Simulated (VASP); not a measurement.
Computed with PBE GGA, VASP's PBE PAW potentials (set 64) (plane waves; VASP).

A VASP calculation is set up with these files.

POSCAR:
```
ZnF2
1
    4.7029400000     0.0000000000     0.0000000000
    0.0000000000     4.7029400000     0.0000000000
    0.0000000000     0.0000000000     3.1328900000
Zn F
2 4
Direct
  0.5002840000   0.5216780000   0.4709610000
  0.0067670000   0.0097140000  -0.0147320000
  0.6836890000   0.6827680000  -0.0170600000
  0.3053100000   0.2922720000   0.0235450000
  0.8056580000   0.1791120000   0.4961870000
  0.1982920000   0.8144560000   0.5410990000
```

KPOINTS:
```
Automatic mesh
0
Gamma
4 4 6
0 0 0
```

INCAR:
```
! general
SYSTEM  = ZnF2
PREC    = Accurate
ENCUT   = 400
LREAL   = .False.
LASPH   = .True.

! electronic loop
EDIFF   = 1E-6
NELM    = 100
ALGO    = Normal
LMAXMIX = 4

! smearing
ISMEAR  = -1
SIGMA   = 0.02

! functional
GGA     = PE

! ions
ISIF    = 2

! output
LWAVE   = .False.
LCHARG  = .False.
```

POTCAR, in this order: Zn F (PBE.64 set). Program: vasp_std.

What VASP printed:

**OSZICAR**
```
       N       E                     dE             d eps       ncg     rms          rms(c)
DAV:   1     0.551003672759E+03    0.55100E+03   -0.23992E+04  3231   0.194E+03
DAV:   2     0.327185678549E+02   -0.51829E+03   -0.49600E+03  3599   0.488E+02
DAV:   3    -0.245117435963E+02   -0.57230E+02   -0.56951E+02  3693   0.180E+02
DAV:   4    -0.255702298800E+02   -0.10585E+01   -0.10577E+01  3728   0.270E+01
DAV:   5    -0.255793646471E+02   -0.91348E-02   -0.91338E-02  3735   0.238E+00    0.156E+01
DAV:   6    -0.228465788572E+02    0.27328E+01   -0.75284E+00  5343   0.465E+01    0.966E+00
DAV:   7    -0.229464677968E+02   -0.99889E-01   -0.22675E+00  3301   0.107E+01    0.579E+00
DAV:   8    -0.229783486112E+02   -0.31881E-01   -0.81748E-01  5144   0.225E+01    0.208E+00
DAV:   9    -0.229158970416E+02    0.62452E-01   -0.15847E-01  5316   0.131E+01    0.721E-01
DAV:  10    -0.229118171029E+02    0.40799E-02   -0.11925E-01  5312   0.768E+00    0.267E-01
DAV:  11    -0.229125333884E+02   -0.71629E-03   -0.21794E-02  3993   0.182E+00    0.124E-01
DAV:  12    -0.229127298793E+02   -0.19649E-03   -0.25204E-03  3623   0.557E-01    0.655E-02
DAV:  13    -0.229126638416E+02    0.66038E-04   -0.31615E-04  3707   0.620E-01    0.262E-02
DAV:  14    -0.229126796626E+02   -0.15821E-04   -0.21356E-04  5394   0.358E-01    0.219E-02
DAV:  15    -0.229126724747E+02    0.71879E-05   -0.44704E-05  4997   0.149E-01    0.890E-03
DAV:  16    -0.229126724250E+02    0.49692E-07   -0.83291E-06  3623   0.378E-02
   1 F= -.22912672E+02 E0= -.22912672E+02  d E =-.233292E-12
```

OUTCAR:
```
------------------------ aborting loop because EDIFF is reached ----------------------------------------
  FORCE on cell =-STRESS in cart. coord.  units (eV):
  Direction    XX          YY          ZZ          XY          YZ          ZX
  --------------------------------------------------------------------------------------
  Total       -0.3910732     -0.8538845      0.6252010      0.1860260      0.4353759     -0.4572251
  in kB       -9.0424182    -19.7435712     14.4559355      4.3013050     10.0667894    -10.5719878
  external PRESSURE =      -4.7766846 kB  Pullay stress =       0.0000000 kB
  volume of cell :       69.29
      direct lattice vectors                 reciprocal lattice vectors
     4.702940000  0.000000000  0.000000000     0.212632949  0.000000000  0.000000000
     0.000000000  4.702940000  0.000000000     0.000000000  0.212632949  0.000000000
     0.000000000  0.000000000  3.132890000     0.000000000  0.000000000  0.319194099
 POSITION                                       TOTAL-FORCE (eV/Angst)
 -----------------------------------------------------------------------------------
      2.35281      2.45342      1.47547        -0.203997     -1.017501      0.769874
      0.03182      0.04568      3.08674        -0.757693     -0.102689      1.133979
      3.21535      3.21102      3.07944         0.933541      0.688411     -0.288131
      1.43585      1.37454      0.07376         0.371550      0.572414     -0.286693
      3.78896      0.84235      1.55450        -0.616268      0.557649     -0.339441
      0.93256      3.83034      1.69520         0.272867     -0.698285     -0.989589
 -----------------------------------------------------------------------------------
    total drift:                               -0.002516     -0.000975      0.000572
  FREE ENERGIE OF THE ION-ELECTRON SYSTEM (eV)
  ---------------------------------------------------
  free  energy   TOTEN  =       -22.9126724250 eV

  energy  without entropy=      -22.9126724250  energy(sigma->0) =      -22.91267243
```
(Selected blocks of OUTCAR.)

At this cut-off the stress carries a Pulay error, which pulls relaxed volumes low.

The structure comes from a computed database's ZnF2 entry; how it stands against other phases isn't given here. The cell was not relaxed at this level, atoms are displaced from their ideal sites.
